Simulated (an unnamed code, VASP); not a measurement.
# GaN (GaN (110), 12 units): VASP beside the unnamed code, part 2 of 2

Wanted: the spread between two codes on one cell, functional and k mesh. The cell is taken from a series of runs on this material, whose earlier steps may have relaxed, scaled, displaced or heated it; both programs get it as it stands.

VASP 6.6.1 and the unnamed code.

So far: Set-up; VASP: single point, PBE.

### Step 3. The unnamed code: single point, PBE

Level of this step: the unnamed code beside VASP: Kohn-Sham DFT, plane waves, PBE (unnamed code).

The unnamed code runs on its default PAW (the set named soft_2) files.

The same cell, functional and mesh now go to the unnamed code, which takes its cutoff from its data sets.

The input, input.yaml:

```yaml
crystal:
  lattice:
    - [3.18198052, 0.0, 0.0]
    - [0.0, 4.5, 0.0]
    - [0.0, 0.0, 35.5008928344]
  atoms:
    - { symbol: Ga, position: [0.5, 0.543416433, 0.2549931082] }
    - { symbol: "N", position: [0.0, 0.7486070069, 0.2480636658] }
    - { symbol: Ga, position: [0.0, -0.0035860194, 0.2935491957] }
    - { symbol: "N", position: [0.5, 0.244498308, 0.2946563694] }
    - { symbol: Ga, position: [0.5, 0.4955385111, 0.3408903548] }
    - { symbol: "N", position: [0.0, 0.7481949799, 0.3403425241] }
    - { symbol: Ga, position: [0.0, -0.0061621254, 0.3859339812] }
    - { symbol: "N", position: [0.5, 0.2465518556, 0.3861273574] }
    - { symbol: Ga, position: [0.5, 0.494589507, 0.4316895892] }
    - { symbol: "N", position: [0.0, 0.7469925833, 0.4316426871] }
    - { symbol: Ga, position: [0.0, -0.0055494666, 0.4772001127] }
    - { symbol: "N", position: [0.5, 0.2469084246, 0.4772223152] }
    - { symbol: Ga, position: [0.5, 0.4944505335, 0.5227998874] }
    - { symbol: "N", position: [0.0, 0.7469084247, 0.5227776849] }
    - { symbol: Ga, position: [0.0, -0.0054104926, 0.5683104108] }
    - { symbol: "N", position: [0.5, 0.2469925836, 0.568357313] }
    - { symbol: Ga, position: [0.5, 0.4938378751, 0.6140660188] }
    - { symbol: "N", position: [0.0, 0.7465518559, 0.6138726426] }
    - { symbol: Ga, position: [0.0, -0.0044614884, 0.6591096452] }
    - { symbol: "N", position: [0.5, 0.2481949802, 0.6596574759] }
    - { symbol: Ga, position: [0.5, 0.4964139811, 0.7064508043] }
    - { symbol: "N", position: [0.0, 0.7444983084, 0.7053436306] }
    - { symbol: Ga, position: [0.0, 0.0434164332, 0.7450068917] }
    - { symbol: "N", position: [0.5, 0.2486070075, 0.7519363342] }
kpoints:
  mp_grid: { grid: [8, 6, 1] }
hamiltonian:
  xc: pbe
scf:
  occupations: { method: fixed }
  convergence: { dr2_threshold: 1.0e-09 }
efield:
  axis: 3
  dipole_correction: true
  ramp_position: 0.97
  ramp_width: 0.06
output:
  eigenvalues: true
  write_potential: true
  write_density: true
  volumetric_format: npy
```

Run with:

```console
> dft run input.yaml --threads 4 --pin off --max-ram 16384MiB --backend cpu --events-out ev --progress --plain --runs-dir out
```

Numbers of over 12 decimals in the logs are rounded to 6 here.

What it wrote:

```text
Engine: dft, aarch64-unknown-linux-gnu
Pseudopotentials: kind: paw
Pseudopotential: Ga, paw, valence charge 13, recommended cutoff 420 eV (normal), Ga.paw
Pseudopotential: N, paw, valence charge 5, recommended cutoff 420 eV (normal), N.paw
Functional definition: PBE
  parameter kappa = 0.804
  parameter beta = 0.066725
  exchange = pbe_x(kappa = kappa, mu = beta*pi^2/3)
  correlation = pbe_c(beta = beta)
Crystal: 24 atoms, lattice volume = 508.334 Å³
Basis set: ecut = 420 eV, 9939 PW (Γ)
Bands: 132, of which v1, the nominal top of the filled ones, is band 108 counted from 1 (107 counted from 0)
Symmetry: 2 space group operations
k-points: 20 of 48 (time reversal used)
Non-local potential: Ga, projectors of the file, l = 0: 2, l = 1: 2, l = 2: 3, l = 3: 1
Non-local potential: N, projectors of the file, l = 0: 2, l = 1: 2, l = 2: 1
PAW form: soft (Blöchl's): semilocal exchange-correlation on the pseudo side does not see the compensation charge
PAW one-centre angular grid: Ga, 590 points (default); XC on 64 Gauss nodes
PAW one-centre angular grid: N, 110 points (default); XC on 64 Gauss nodes
Initial density: superposition of atomic densities (neutral atoms: chi_scale 0, normalization atom), corrected by the library's trained network
Initial wavefunctions: pseudopotential atomic-orbital guess
Functional: x = pbe(κ = 0.804, μ = 0.219515), c = pbe(β = 0.066725)
SCF iter   1: F=—  HF=-50011.693018 eV  |F-HF|=—  |Δ(HF+E_count)|=         —  Δρ=1.61e-3  dr2=2.22e-2  ethr=1.77e-3  p=-0.000 e·Å  D=-4.25e-10 V/Å  ΔV_dip=0.00 eV  dr2_dipole=6.41e-8  V_vac-E_F(+/−)=5.72/5.72 eV  ⟨swp⟩=5.0  Hψ=9537  notcnv=0  defer=439
efield: sawtooth ramp at fractional position 0.9700 (set: `efield.ramp_position`, or a place that a band, a saddle search or an elastic batch's reference lends), width 0.0600; the density the first Hamiltonian is built on has a dipole p = -0.000 e·Å; the dipole correction subtracts the counter field D = -4.25e-10 V/Å, which shifts the + side's vacuum level by +0.00 eV against the − side's; the planar-averaged density in the ramp window peaks in size at 3.4e-6 e/Å³
preconditioner: auto → Resta (q_TF=auto, 2.366 Å⁻¹)  ε∞=3.3  [insulator: Δε(μ)=1.482 eV  Ē_g=16.010 eV  n_scr=98 (ndim 8)  ℏωp=24.2 eV  f_vac=0.435  ε∞_Penn≈3.3  vacuum switching on, ρ_ref=1.9e-2 e/Å³]
SCF iter   2: F=—  HF=-50011.698201 eV  |F-HF|=—  |Δ(HF+E_count)|=   5.18e-3  Δρ=9.22e-4  dr2=3.19e-3  ethr=1.03e-5  p=-0.000 e·Å  D=-3.37e-5 V/Å  ΔV_dip=0.00 eV  dr2_dipole=6.81e-8  V_vac-E_F(+/−)=5.75/5.75 eV  ⟨swp⟩=3.0  Hψ=5280  notcnv=0  defer=440
density mixer auto → msr1: gapped (density of states about μ 0.06 of a free-electron gas's, 98 screened modes)
SCF iter   3: F=—  HF=-50011.698466 eV  |F-HF|=—  |Δ(HF+E_count)|=   2.66e-4  Δρ=4.28e-4  dr2=1.00e-3  ethr=1.48e-6  p=0.000 e·Å  D=2.93e-6 V/Å  ΔV_dip=-0.00 eV  dr2_dipole=1.32e-9  V_vac-E_F(+/−)=5.76/5.76 eV  ⟨swp⟩=2.1  Hψ=4376  notcnv=0  defer=440
SCF iter   4: F=—  HF=-50011.698630 eV  |F-HF|=—  |Δ(HF+E_count)|=   1.64e-4  Δρ=1.42e-4  dr2=8.64e-5  ethr=4.63e-7  p=0.000 e·Å  D=5.52e-6 V/Å  ΔV_dip=-0.00 eV  dr2_dipole=2.01e-9  V_vac-E_F(+/−)=5.76/5.76 eV  ⟨swp⟩=2.2  Hψ=4158  notcnv=0  defer=440
SCF iter   5: F=—  HF=-50011.698669 eV  |F-HF|=—  |Δ(HF+E_count)|=   3.92e-5  Δρ=5.05e-5  dr2=1.35e-5  ethr=4.00e-8  p=-0.000 e·Å  D=-4.45e-6 V/Å  ΔV_dip=0.00 eV  dr2_dipole=1.28e-9  V_vac-E_F(+/−)=5.77/5.76 eV  ⟨swp⟩=3.0  Hψ=4587  notcnv=0  defer=427
SCF iter   6: F=—  HF=-50011.698827 eV  |F-HF|=—  |Δ(HF+E_count)|=   1.58e-4  Δρ=1.80e-5  dr2=1.24e-6  ethr=6.27e-9  p=-0.000 e·Å  D=-1.13e-7 V/Å  ΔV_dip=0.00 eV  dr2_dipole=2.98e-13  V_vac-E_F(+/−)=5.77/5.77 eV  ⟨swp⟩=2.0  Hψ=4443  notcnv=0  defer=407
SCF iter   7: F=—  HF=-50011.698828 eV  |F-HF|=—  |Δ(HF+E_count)|=   1.17e-6  Δρ=8.72e-6  dr2=3.83e-7  ethr=5.74e-10  p=0.000 e·Å  D=3.83e-7 V/Å  ΔV_dip=-0.00 eV  dr2_dipole=1.51e-12  V_vac-E_F(+/−)=5.77/5.77 eV  ⟨swp⟩=2.6  Hψ=4485  notcnv=0  defer=407
SCF iter   8: F=—  HF=-50011.698828 eV  |F-HF|=—  |Δ(HF+E_count)|=   2.71e-8  Δρ=2.18e-6  dr2=1.86e-8  ethr=1.77e-10  p=0.000 e·Å  D=1.75e-7 V/Å  ΔV_dip=-0.00 eV  dr2_dipole=2.95e-12  V_vac-E_F(+/−)=5.77/5.77 eV  ⟨swp⟩=2.0  Hψ=4357  notcnv=0  defer=406
SCF iter   9: F=—  HF=-50011.698828 eV  |F-HF|=—  |Δ(HF+E_count)|=   1.86e-8  Δρ=9.19e-7  dr2=4.12e-9  ethr=8.59e-12  p=-0.000 e·Å  D=-3.25e-7 V/Å  ΔV_dip=0.00 eV  dr2_dipole=8.25e-12  V_vac-E_F(+/−)=5.77/5.77 eV  ⟨swp⟩=2.8  Hψ=4525  notcnv=0  defer=407
SCF iter  10: F=-50011.698828 eV  HF=-50011.698828 eV  |F-HF|=5.60e-10  |Δ(HF+E_count)|=  9.60e-10  Δρ=3.93e-7  dr2=7.69e-10  ethr=1.00e-12  p=0.000 e·Å  D=2.07e-7 V/Å  ΔV_dip=-0.00 eV  dr2_dipole=3.83e-12  V_vac-E_F(+/−)=5.77/5.77 eV  ⟨swp⟩=16.1  Hψ=12547  notcnv=0
SCF 1 converged in 10 iterations: F = -50011.698828 eV  dr2 = 7.69e-10
  greatest PAW one-centre occupation: 0.996 electrons in one spin orbital (limit 2), on the Ga atom at site 0 (counted from 0), in its partial waves of l = 2
WARN: The output density's exchange-correlation potential varies sharply where the density is thin. Do not read a vacuum level from v_tot or v_xc, or from such a field of the output density. On a cell that repeats whose density bears no net charge and no dipole along the vacuum's axis use v_es (v_loc + v_h of the components); under efield.dipole_correction with no amplitude use v_es + v_field, which holds any externa [...]
SCF converged after 10 iterations
Free energy (F): -50011.698828 eV
Harris-Foulkes:  -50011.698828 eV  (|F-HF|=5.60e-10)
Internal energy: -50011.698828 eV  (E = F + TS)
E sigma→0 (E₀):  -50011.698828 eV
Fermi energy:    2.610101 eV
Dipole field:    D = -0.000001 V/Å  (p = -0.000004 e·Å, saw-weighted, corrected)
Work function:   Φ+ = 5.7663 eV   Φ− = 5.7663 eV
Levels:          The Fermi level and band energies are counted from a zero that moves with the ramp; work functions are not
--- Per-component energies (eV) ---
  E_band       = -1600.981137
  E_kinetic    = 2953.718730
  E_local      = -387657.086937  (includes V_loc(G=0)·N_el)
  E_nonlocal   = 5688.563612
  E_hartree    = 192128.605507
  E_xc         = -1542.228028
  E_vxc        = -1604.577892  (∫ρ·V_xc dr)
  E_paw        = -25438.034586  (= ΣΔE_a)
  E_vpaw       = -5238.810285  (= ΣTr[D̂ρ^β])
  E_aug_tail   = 0.000697  (compensation charges beyond the density's cutoff)
  E_efield     = 0.000000  (sawtooth field / dipole correction)
  E_vefield    = 0.000000  (∫n·V_field dr)
  E_ewald      = 163854.762177
  E_smearing   = -0.000000  (= −TS)
  E_closure    = -0.000000  (closes the sum)
  Σ components = -50011.698828   (vs F -50011.698828, Δ=0.00e0)
--- Band table (eV; the first three rows and the last of 20) ---
  k-point 0: bands = [... 104 lower, 2.4713, 2.5151, 2.5699, 2.6101, 4.1128, 4.5007, 5.2752, 5.9282, ... 20 higher]
  k-point 1: bands = [... 104 lower, 2.2861, 2.3091, 2.5010, 2.5210, 4.8866, 4.9962, 5.5291, 6.0705, ... 20 higher]
  k-point 2: bands = [... 104 lower, 1.8276, 1.8403, 2.4021, 2.4034, 5.7695, 5.7733, 6.3968, 6.5848, ... 20 higher]
  k-point 19: bands = [... 104 lower, 1.4991, 1.4991, 2.2987, 2.2987, 5.8429, 5.8429, 7.3080, 7.3080, ... 20 higher]
```

Elapsed: 74 s, on 4 threads of Arm Neoverse V1, shared host; peak memory 2.4 GiB.

Reading the cycles: dr2 is the Hartree energy of the density residual (eV), the measure of convergence; HF is the Harris–Foulkes estimate of the energy, which meets the free energy F at convergence.

### Step 4. Differences

Known differences besides the potentials themselves: fixed occupations in the unnamed code, narrow Gaussian smearing in VASP; the cutoff is 420 eV in the unnamed code and 520 eV in VASP. Total energies have different zeros and are not compared.

The two programs side by side:

```csv
quantity,unnamed code,VASP,difference
gap on the k mesh (eV),1.503,1.503,0.000
```

A gap on the mesh is an upper bound, since the band edges may lie between its points. Where the cell holds vacuum, a pressure given here is an average over it and none of the material.

### Step 5. What came out

```
difference in gap on the k mesh (single point, PBE) : -6.0e-5 eV
```

What this shows: The difference in gap on the k mesh is -6.0e-5 eV (single point, PBE), within the 0.08 eV picked in this series as the mark of a large difference. VASP runs on this material, other cells and data sets included, that failed, so that no pair exists: relaxation of the atoms, PBE (timeout). How closely two codes agree says nothing of how well the functional describes the real material.

[Lines on the potential files, build, host, timing and source positions are cut from VASP's logs without a mark.]

[Logs are printed without paths, hosts, clocks, repeated set-up lines and the standing remarks that a program may print on its own settings, such as how far it seeks lower states.]

[Hosts, paths, dates, database ids (printed as entryN), source tags and the programs' standing remarks are cut or masked in the printed files.]

[VASP runs that did not converge can be left out without a line of their own.]
